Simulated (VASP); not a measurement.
Set up this calculation in VASP 6.6.1, as the native input.

```yaml
Task: single point
Functional: PBE
Potentials_or_basis: VASP PAW PBE potentials, release 64 (Al, Zn)
Cutoff: 520 eV
k_mesh: 8 × 8 × 6
Occupations: fermi-dirac, width 0.05 eV
Spin: no spin polarisation
Further_INCAR_settings: ALGO = Normal; EDIFF = 1e-07; NBANDS = 23
```

The structure of AlZn lies in POSCAR:

```
AlZn
1.0
    4.0729700000      0.0000000000      0.0000000000
   -2.0364800000      3.5272900000      0.0000000000
    0.0000000000      0.0000000000      4.9161200000
Al Zn
2 2
Direct
    0.3385740000      0.6641370000      0.2482660000
    0.6572050000      0.3360880000      0.7508370000
    0.0091710000      0.0079050000     -0.0021970000
    0.0106760000     -0.0000640000      0.5081360000
```

The cell was built by a generator and needn't be a form met in nature.

The cell isn't the ideal one: atoms moved at random, drawn with an rms of 0.05 Å.

One way to write it, as run:

INCAR

```
SYSTEM = AlZn
ALGO     = Normal         ! electronic algorithm
EDIFF    = 1E-7           ! SCF threshold, eV
ENCUT    = 520            ! plane-wave cutoff, eV
GGA      = PE             ! functional
ISIF     = 2              ! what is computed and relaxed
ISMEAR   = -1             ! smearing method
LASPH    = .TRUE.         ! aspherical terms in the spheres
LCHARG   = .TRUE.         ! write CHGCAR
LELF     = .TRUE.         ! ELF
LREAL    = .FALSE.        ! projectors in reciprocal space
LVHAR    = .TRUE.       
LWAVE    = .FALSE.        ! write WAVECAR
NBANDS   = 23             ! bands
NELM     = 60             ! most SCF steps
PREC     = Accurate       ! precision mode
SIGMA    = 0.05           ! smearing width, eV
```

KPOINTS

```
k-points
0
G
  8 8 6
  0 0 0
```

Potentials or basis: VASP PAW PBE potentials, release 64 (Al, Zn).

Command:

```sh
$ cat potpaw_PBE.64/Al/POTCAR potpaw_PBE.64/Zn/POTCAR > POTCAR
$ mpirun -np 1 vasp_std > vasp.out
```

It gave:

- Pressure: 0.6 GPa
- Largest force: 0.555 eV/Å
- Band gap on the k mesh: none (metal or under the smearing width)

It took 2.3 min on 1 thread of Intel(R) Xeon(R) Platinum 8559C (Emerald Rapids), with other jobs on the host, peak memory 0.37 GiB.
